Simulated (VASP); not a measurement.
Computed with PBE GGA, VASP's PBE PAW potentials (set 64) (plane waves; VASP).

The input files of a VASP run:

**KPOINTS**
```
Automatic mesh
0
Gamma
5 5 5
0 0 0
```

**INCAR**
```
ALGO  =  Normal
EDIFF  =  1E-6
ENCUT  =  300
GGA  =  PE
ISIF  =  2
ISMEAR  =  -1
LASPH  =  T
LCHARG  =  F
LMAXMIX  =  6
LREAL  =  F
LWAVE  =  F
NELM  =  100
PREC  =  Accurate
SIGMA  =  0.01
SYSTEM  =  HgS
```

POSCAR:
```
HgS
1
    0.0000000000     2.9250000000     2.9250000000
    2.9250000000     0.0000000000     2.9250000000
    2.9250000000     2.9250000000     0.0000000000
Hg S
1 1
Direct
  0.0000000000   0.0000000000   0.0000000000
  0.2500000000   0.2500000000   0.2500000000
```

POTCAR, in this order: Hg S (PBE.64 set). Program: vasp_std.

Unless said otherwise, spin-orbit coupling is left out, though it shifts the bands of the heavy elements here.

Task: Predict the energy per atom (σ→0), pressure, band gap (on the k-mesh).

Result: 
```yaml
energy per atom (σ→0): -216.0 kJ/mol of atoms
band gap (on the k-mesh): none (metal, semimetal or under 0.01 eV)
pressure: 4.24 GPa
```

File OSZICAR:
```
...
DAV:   8    -0.447867455925E+01    0.22649E-02   -0.23163E-02   270   0.225E+00    0.325E-01
DAV:   9    -0.447833201466E+01    0.34254E-03   -0.33968E-03   295   0.100E+00    0.127E-01
DAV:  10    -0.447833345127E+01   -0.14366E-05   -0.27594E-04   275   0.236E-01    0.646E-02
DAV:  11    -0.447833968044E+01   -0.62292E-05   -0.27327E-05   290   0.438E-02    0.635E-02
DAV:  12    -0.447835227147E+01   -0.12591E-04   -0.26877E-05   260   0.426E-02    0.375E-02
DAV:  13    -0.447835859001E+01   -0.63185E-05   -0.28143E-05   260   0.641E-02    0.451E-02
DAV:  14    -0.447835809968E+01    0.49033E-06   -0.28491E-06   270   0.131E-02
   1 F= -.44783581E+01 E0= -.44782053E+01  d E =-.305527E-03
```

The structure is a typed HgS crystal (F-43m). The cell was not relaxed at this level. The k-mesh is coarse (spacing up to 0.37 per Å, 2π included), so the numbers may not be converged in it.
